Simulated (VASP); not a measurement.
An input for the unnamed code (written as the equivalent of a VASP run, and not itself run):

Unnamed-code input:
```yaml
crystal:
  lattice:
    - [1.4376924, -2.4901557, 0.0000000]
    - [1.4376924, 2.4901557, 0.0000000]
    - [0.0000000, 0.0000000, 3.0617028]
  atoms:
    - { symbol: Al, position: [0.0000000, 0.0000000, 0.0000000] }
    - { symbol: B, position: [0.3333330, 0.6666670, 0.5000000] }
    - { symbol: B, position: [0.6666670, 0.3333330, 0.5000000] }
kpoints:
  mp_grid: { grid: [12, 12, 10] }
hamiltonian:
  xc: lda
  pseudopotentials: { kind: paw }
scf:
  occupations: { method: methfessel_paxton, width: 0.1 }
  max_iter: 100
relax:
  max_steps: 40
  f_tol: 0.02
  cell: { p_target: 30 }
output: { forces: true, stress: true, eigenvalues: true }
```

Question: Translate this input to VASP (INCAR, KPOINTS, POSCAR, choice of POTCAR).

Answer: Several could match; the one computed here: 
POSCAR:
```
AlB2
1.0
  1.4376924042  -2.4901556785   0.0000000000
  1.4376924042   2.4901556785   0.0000000000
  0.0000000000   0.0000000000   3.0617028214
Al B
1 2
Cart
  0.0000000000   0.0000000000   0.0000000000
  1.4376924042   0.8300535529   1.5308514107
  1.4376924042  -0.8300535529   1.5308514107
```

### INCAR
```
SYSTEM = AlB2
PREC = Accurate
ENCUT = 620
EDIFF = 1E-6
NELM = 100
ALGO = Normal
LREAL = .FALSE.
LASPH = .TRUE.
ISMEAR = 1
SIGMA = 0.1
LWAVE = .FALSE.
LCHARG = .FALSE.
IBRION = 2
ISIF = 3
NSW = 40
EDIFFG = -0.02
PSTRESS = 300
```

File KPOINTS:
```
Automatic mesh
0
Gamma
12 12 10
0 0 0
```

POTCAR, in this order: Al B (LDA.64 set). Program: vasp_std.

Limits of the translation: each code has its own PAW files, so the cut-off isn't converted (ENCUT is set for VASP's; basis.ecutwfc is left out, and the unnamed code then takes the one that its files recommend); the unnamed code stops its SCF on the density residual and VASP on the energy change (EDIFF); the unnamed code's lda is the Perdew-Wang form, while the LDA potentials of VASP carry Perdew-Zunger's.

The compound is AlB2 in the AlB2 type structure. It was relaxed first under an external pressure of 30 GPa.
